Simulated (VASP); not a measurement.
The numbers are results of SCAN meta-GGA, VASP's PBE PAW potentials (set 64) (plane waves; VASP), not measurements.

The input files of a VASP run:

**POSCAR**
```
TiS2
1
    1.7299551123    -2.9963705302     0.0000000000
    1.7299551123     2.9963705302     0.0000000000
    0.0000000000     0.0000000000     5.8838221856
Ti S
1 2
Direct
  0.0000000000   0.0000000000   1.0000000000
  0.3333330000   0.6666670000   0.2395654080
  0.6666670000   0.3333330000   0.7604345920
```

File KPOINTS:
```
Automatic mesh
0
Gamma
8 8 4
0 0 0
```

INCAR:
```
LWAVE = F
METAGGA = SCAN
SYSTEM = TiS2
EDIFFG = -0.01   ! ionic stop
EDIFF = 1E-7
ISMEAR = 0   ! Gaussian
IBRION = 2
LREAL = F
LMIXTAU = T
NSW = 30
NELM = 100   ! most electronic steps
ISIF = 4   ! ions and shape, fixed volume
LCHARG = F
SIGMA = 0.05   ! width (eV)
PREC = Accurate
LMAXMIX = 4
ALGO = Normal   ! blocked Davidson
ENCUT = 520   ! plane-wave cut-off (eV)
LASPH = T
```

POTCAR, in this order: Ti_sv S (PBE.64 set). Program: vasp_std.

The resulting files:

File OSZICAR:
```
...
DAV:  25    -0.397782034986E+02   -0.54347E-07   -0.51037E-09   624   0.904E-04
   1 F= -.39778203E+02 E0= -.39778203E+02  d E =-.397782E+02
       N       E                     dE             d eps       ncg     rms          rms(c)
DAV:   1    -0.397841960471E+02   -0.59926E-02   -0.73523E-01  1120   0.544E+00    0.551E-01
DAV:   2    -0.397862549207E+02   -0.20589E-02   -0.40243E-02  1152   0.162E+00    0.322E-01
DAV:   3    -0.397868430292E+02   -0.58811E-03   -0.49036E-03  1480   0.677E-01    0.145E-01
DAV:   4    -0.397867616226E+02    0.81407E-04   -0.77051E-04  1360   0.189E-01    0.111E-01
DAV:   5    -0.397867803597E+02   -0.18737E-04   -0.30278E-04  1440   0.141E-01    0.254E-02
DAV:   6    -0.397868007247E+02   -0.20365E-04   -0.72299E-05  1312   0.958E-02    0.754E-03
DAV:   7    -0.397867971149E+02    0.36098E-05   -0.41721E-05  1136   0.747E-02    0.101E-02
DAV:   8    -0.397868022407E+02   -0.51258E-05   -0.74588E-06  1144   0.295E-02    0.265E-03
DAV:   9    -0.397868042167E+02   -0.19759E-05   -0.27713E-07  1424   0.578E-03    0.123E-03
DAV:  10    -0.397868054373E+02   -0.12206E-05   -0.48376E-07  1144   0.791E-03    0.332E-04
DAV:  11    -0.397868054003E+02    0.36985E-07   -0.27999E-08   592   0.212E-03
   2 F= -.39786805E+02 E0= -.39786805E+02  d E =-.860190E-02
       N       E                     dE             d eps       ncg     rms          rms(c)
DAV:   1    -0.397883230141E+02   -0.15176E-02   -0.39446E-01  1120   0.399E+00    0.398E-01
DAV:   2    -0.397893025635E+02   -0.97955E-03   -0.21522E-02  1152   0.119E+00    0.234E-01
DAV:   3    -0.397896529211E+02   -0.35036E-03   -0.25708E-03  1464   0.497E-01    0.107E-01
DAV:   4    -0.397896100835E+02    0.42838E-04   -0.41604E-04  1344   0.140E-01    0.794E-02
DAV:   5    -0.397896227920E+02   -0.12709E-04   -0.15533E-04  1456   0.101E-01    0.183E-02
DAV:   6    -0.397896344184E+02   -0.11626E-04   -0.37702E-05  1328   0.694E-02    0.524E-03
DAV:   7    -0.397896328172E+02    0.16012E-05   -0.22777E-05  1136   0.546E-02    0.740E-03
DAV:   8    -0.397896355849E+02   -0.27677E-05   -0.31534E-06  1168   0.187E-02    0.207E-03
DAV:   9    -0.397896365001E+02   -0.91521E-06   -0.29445E-07  1304   0.604E-03    0.106E-03
DAV:  10    -0.397896371728E+02   -0.67272E-06   -0.31595E-07  1120   0.622E-03    0.198E-04
DAV:  11    -0.397896371790E+02   -0.61505E-08   -0.14411E-08   568   0.146E-03
   3 F= -.39789637E+02 E0= -.39789637E+02  d E =-.114337E-01
       N       E                     dE             d eps       ncg     rms          rms(c)
DAV:   1    -0.397896950532E+02   -0.57880E-04   -0.56735E-02  1120   0.151E+00    0.146E-01
DAV:   2    -0.397898212343E+02   -0.12618E-03   -0.30588E-03  1152   0.449E-01    0.875E-02
DAV:   3    -0.397898858784E+02   -0.64644E-04   -0.35787E-04  1440   0.188E-01    0.411E-02
DAV:   4    -0.397898842049E+02    0.16735E-05   -0.60530E-05  1328   0.530E-02    0.296E-02
DAV:   5    -0.397898908302E+02   -0.66253E-05   -0.21687E-05  1464   0.376E-02    0.700E-03
DAV:   6    -0.397898946139E+02   -0.37837E-05   -0.55963E-06  1336   0.266E-02    0.193E-03
DAV:   7    -0.397898944560E+02    0.15796E-06   -0.34453E-06  1136   0.209E-02    0.288E-03
DAV:   8    -0.397898949040E+02   -0.44800E-06   -0.31666E-07  1152   0.573E-03    0.974E-04
DAV:   9    -0.397898952299E+02   -0.32599E-06   -0.91404E-08   576   0.342E-03    0.350E-04
DAV:  10    -0.397898954240E+02   -0.19408E-06   -0.48036E-08   584   0.233E-03    0.141E-04
DAV:  11    -0.397898954087E+02    0.15312E-07   -0.43843E-09   568   0.662E-04
   4 F= -.39789895E+02 E0= -.39789895E+02  d E =-.116919E-01
       N       E                     dE             d eps       ncg     rms          rms(c)
DAV:   1    -0.398024973379E+02   -0.12602E-01   -0.63679E-01  1120   0.923E+00    0.759E-01
DAV:   2    -0.397968181822E+02    0.56792E-02   -0.90964E-02  1176   0.245E+00    0.519E-01
DAV:   3    -0.397934612370E+02    0.33569E-02   -0.23126E-02  1416   0.133E+00    0.232E-01
DAV:   4    -0.397927099718E+02    0.75127E-03   -0.47319E-03  1344   0.515E-01    0.980E-02
DAV:   5    -0.397926894240E+02    0.20548E-04   -0.45362E-04  1264   0.229E-01    0.427E-02
DAV:   6    -0.397927098732E+02   -0.20449E-04   -0.18896E-04  1232   0.162E-01    0.165E-02
DAV:   7    -0.397927032646E+02    0.66086E-05   -0.59544E-05  1160   0.894E-02    0.103E-02
DAV:   8    -0.397927015607E+02    0.17039E-05   -0.32147E-05  1136   0.633E-02    0.447E-03
DAV:   9    -0.397927072613E+02   -0.57006E-05   -0.73251E-06  1192   0.303E-02    0.227E-03
DAV:  10    -0.397927065488E+02    0.71250E-06   -0.11316E-06  1264   0.132E-02    0.150E-03
DAV:  11    -0.397927071326E+02   -0.58375E-06   -0.19986E-07   856   0.554E-03    0.658E-04
DAV:  12    -0.397927060947E+02    0.10379E-05   -0.12006E-07   760   0.450E-03    0.167E-04
DAV:  13    -0.397927064648E+02   -0.37012E-06   -0.15668E-08   568   0.157E-03    0.131E-04
DAV:  14    -0.397927064877E+02   -0.22881E-07   -0.18723E-09   584   0.480E-04
   5 F= -.39792706E+02 E0= -.39792706E+02  d E =-.281108E-02
       N       E                     dE             d eps       ncg     rms          rms(c)
DAV:   1    -0.397974587017E+02   -0.47522E-02   -0.26981E-01  1120   0.601E+00    0.493E-01
DAV:   2    -0.397949540708E+02    0.25046E-02   -0.38612E-02  1192   0.160E+00    0.339E-01
DAV:   3    -0.397936307460E+02    0.13233E-02   -0.99668E-03  1448   0.868E-01    0.152E-01
DAV:   4    -0.397932947401E+02    0.33601E-03   -0.20303E-03  1328   0.339E-01    0.649E-02
DAV:   5    -0.397932854511E+02    0.92890E-05   -0.19891E-04  1248   0.153E-01    0.283E-02
DAV:   6    -0.397932913304E+02   -0.58793E-05   -0.80066E-05  1256   0.105E-01    0.107E-02
DAV:   7    -0.397932878886E+02    0.34418E-05   -0.23743E-05  1168   0.555E-02    0.692E-03
DAV:   8    -0.397932851899E+02    0.26987E-05   -0.13782E-05  1136   0.412E-02    0.283E-03
DAV:   9    -0.397932883678E+02   -0.31779E-05   -0.33351E-06  1184   0.202E-02    0.144E-03
DAV:  10    -0.397932875404E+02    0.82739E-06   -0.47085E-07  1248   0.849E-03    0.106E-03
DAV:  11    -0.397932879234E+02   -0.38299E-06   -0.86845E-08   616   0.363E-03    0.511E-04
DAV:  12    -0.397932871729E+02    0.75055E-06   -0.46071E-08   584   0.285E-03    0.913E-05
DAV:  13    -0.397932874192E+02   -0.24630E-06   -0.79758E-09   584   0.111E-03    0.972E-05
DAV:  14    -0.397932874376E+02   -0.18388E-07   -0.10690E-09   584   0.370E-04
   6 F= -.39793287E+02 E0= -.39793287E+02  d E =-.339203E-02
       N       E                     dE             d eps       ncg     rms          rms(c)
DAV:   1    -0.397932984731E+02   -0.11054E-04   -0.68861E-04  1120   0.304E-01    0.248E-02
DAV:   2    -0.397932917291E+02    0.67440E-05   -0.97380E-05  1224   0.805E-02    0.171E-02
DAV:   3    -0.397932898481E+02    0.18810E-05   -0.25640E-05  1440   0.440E-02    0.776E-03
DAV:   4    -0.397932893763E+02    0.47179E-06   -0.52705E-06  1320   0.174E-02    0.328E-03
DAV:   5    -0.397932890948E+02    0.28153E-06   -0.50698E-07  1264   0.772E-03    0.142E-03
DAV:   6    -0.397932890707E+02    0.24106E-07   -0.17837E-07   792   0.501E-03
   7 F= -.39793289E+02 E0= -.39793289E+02  d E =-.339366E-02
       N       E                     dE             d eps       ncg     rms          rms(c)
DAV:   1    -0.397932928103E+02   -0.37155E-05   -0.17731E-03  1120   0.253E-01    0.245E-02
DAV:   2    -0.397932932200E+02   -0.40977E-06   -0.91139E-05  1208   0.768E-02    0.148E-02
DAV:   3    -0.397932935509E+02   -0.33089E-06   -0.99991E-06  1456   0.313E-02    0.728E-03
DAV:   4    -0.397932921840E+02    0.13669E-05   -0.16374E-06  1352   0.877E-03    0.534E-03
DAV:   5    -0.397932906707E+02    0.15133E-05   -0.65515E-07  1256   0.651E-03    0.125E-03
DAV:   6    -0.397932900379E+02    0.63279E-06   -0.16988E-07   856   0.484E-03    0.295E-04
DAV:   7    -0.397932900249E+02    0.13063E-07   -0.10322E-07   584   0.371E-03
   8 F= -.39793290E+02 E0= -.39793290E+02  d E =-.954189E-06
```

**OUTCAR**
```
------------------------ aborting loop because EDIFF is reached ----------------------------------------
  FORCE on cell =-STRESS in cart. coord.  units (eV):
  Direction    XX          YY          ZZ          XY          YZ          ZX
  --------------------------------------------------------------------------------------
  Total       -0.1520117     -0.1520117     -0.1555197      0.0000000      0.0000000      0.0000000
  in kB       -3.9927091     -3.9927100     -4.0848507      0.0000000      0.0000000      0.0000000
  external PRESSURE =      -4.0234233 kB  Pullay stress =       0.0000000 kB
  volume of cell :       61.00
      direct lattice vectors                 reciprocal lattice vectors
     1.714865987 -2.970235346 -0.000000000     0.291567973 -0.168336829 -0.000000000
     1.714865987  2.970235346  0.000000000     0.291567973  0.168336829  0.000000000
     0.000000000 -0.000000000  5.987821461     0.000000000 -0.000000000  0.167005647
 POSITION                                       TOTAL-FORCE (eV/Angst)
 -----------------------------------------------------------------------------------
      1.71487     -2.97024      5.98782        -0.000000     -0.000000      0.000000
      1.71487      0.99008      1.39672         0.000000      0.000000      0.000081
      1.71487     -0.99008      4.59110         0.000000      0.000000     -0.000081
 -----------------------------------------------------------------------------------
    total drift:                                0.000000     -0.000000      0.000000
  FREE ENERGIE OF THE ION-ELECTRON SYSTEM (eV)
  ---------------------------------------------------
  free  energy   TOTEN  =       -39.7932900249 eV

  energy  without entropy=      -39.7932896216  energy(sigma->0) =      -39.79328982

 reached required accuracy - stopping structural energy minimisation
```
(Selected blocks of OUTCAR.)

### CONTCAR
```
TiS2
   1.00000000000000
     1.7148659873783403   -2.9702353458923700   -0.0000000000000000
     1.7148659873783403    2.9702353458923700    0.0000000000000000
     0.0000000000000000   -0.0000000000000000    5.9878214610296014
  Ti              S
     1     2
Direct
     1.0000000000000000    0.0000000000000000    1.0000000000000000
     0.3333330000000032    0.6666669999999968    0.2332599840676970
     0.6666669999999968    0.3333330000000032    0.7667400159323030
```

The compound is TiS2 in the 1T layered structure. This cell is one point of a volume scan, at 1.03 of the reference volume. Symmetry was kept, so distortions that lower it aren't found.
